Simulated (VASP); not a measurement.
The system is CdAu2S2.

```
Cd S Au
1.0
     4.34241    0.00000    0.00000
     0.00000    4.34241    0.00000
     0.00000    0.00000    5.83495
Cd S Au
1 2 2
Direct
  0.00000 0.00000 0.00000
  0.50000 0.00000 0.50000
  0.00000 0.50000 0.50000
  0.50000 0.50000 0.70532
  0.50000 0.50000 0.29468
```

The cell was built by a generator and needn't be a form met in nature.

The cell isn't the ideal one: species swapped into the BaP2Pd2 type (P4/mmm, No. 123).

* Program: VASP 6.6.1
* Task: relaxation of cell and atoms
* Functional: PBE
* Potentials or basis: VASP PAW PBE potentials, release 64 (Cd, S, Au)
* Cutoff: 600 eV
* k mesh: 4 × 4 × 4
* Occupations: gaussian, width 0.1 eV
* Spin: no spin polarisation

At the start: pressure 10.7 GPa; volume 22.01 Å³/atom.

Q: Where does the relaxation end?

A: Over 27 steps the energy falls by 577.8 meV/atom and the volume is 19.59 Å³/atom (-11.0 %); space group P4/mmm (No. 123, to 0.05 Å).

The path:
```csv
step,energy change (eV),largest force (eV/Å),pressure (GPa),volume (Å³)
1,0.0000,6.4966,10.70,110.03
2,-0.7696,0.0148,-9.19,135.04
3,-1.2232,1.0150,-4.58,122.52
4,-1.2237,1.0545,-4.40,122.26
5,-1.5851,1.3043,-2.84,113.72
6,-1.5417,0.5094,15.18,90.48
7,-1.8239,1.5515,0.32,105.63
8,-1.8680,1.0160,7.55,96.03
9,-1.9066,1.4662,3.61,100.33
10,-2.0725,0.1901,3.54,99.32
11,-2.0823,0.2354,3.75,99.05
12,-2.3192,0.5590,0.10,102.12
13,-2.4494,1.2635,-4.18,107.88
14,-2.6772,0.5377,-4.44,106.36
15,-2.7946,0.1199,-4.04,104.42
16,-2.8166,0.0729,-3.66,103.62
17,-2.8520,0.0447,-2.55,101.88
18,-2.7849,0.2941,1.45,97.90
19,-2.8623,0.0843,-2.14,101.32
20,-2.8622,0.1663,-0.60,99.67
21,-2.8682,0.1112,-1.79,100.88
22,-2.8702,0.1283,-1.53,100.58
23,-2.8834,0.2008,-0.13,98.64
24,-2.8837,0.2146,0.10,98.31
25,-2.8868,0.1349,0.07,98.17
26,-2.8888,0.0452,0.03,98.01
27,-2.8890,0.0021,0.02,97.93
```

Final structure:
```cif
data_structure
_symmetry_space_group_name_H-M 'P 1'
_symmetry_Int_Tables_number 1
_cell_length_a 3.6011
_cell_length_b 3.6011
_cell_length_c 7.5517
_cell_angle_alpha 90.000
_cell_angle_beta 90.000
_cell_angle_gamma 90.000
_cell_volume 97.93
loop_
_atom_site_label
_atom_site_type_symbol
_atom_site_fract_x
_atom_site_fract_y
_atom_site_fract_z
_atom_site_occupancy
Cd1 Cd 0.00000 0.00000 0.00000 1
S1 S 0.50000 0.00000 0.50000 1
S2 S 0.00000 0.50000 0.50000 1
Au1 Au 0.50000 0.50000 0.81320 1
Au2 Au 0.50000 0.50000 0.18680 1
```

Caveat: the k mesh is coarse (spacing up to 0.36 Å⁻¹), so the values aren't converged.

Timing: the PBE cell relaxation behind this (5 atoms in its input) took 9.9 min on one MPI rank of Intel Xeon Platinum 8559C (Emerald Rapids). Launch command: `mpirun -np 1 vasp_std > vasp.out`. The host was shared, so the time is rough.
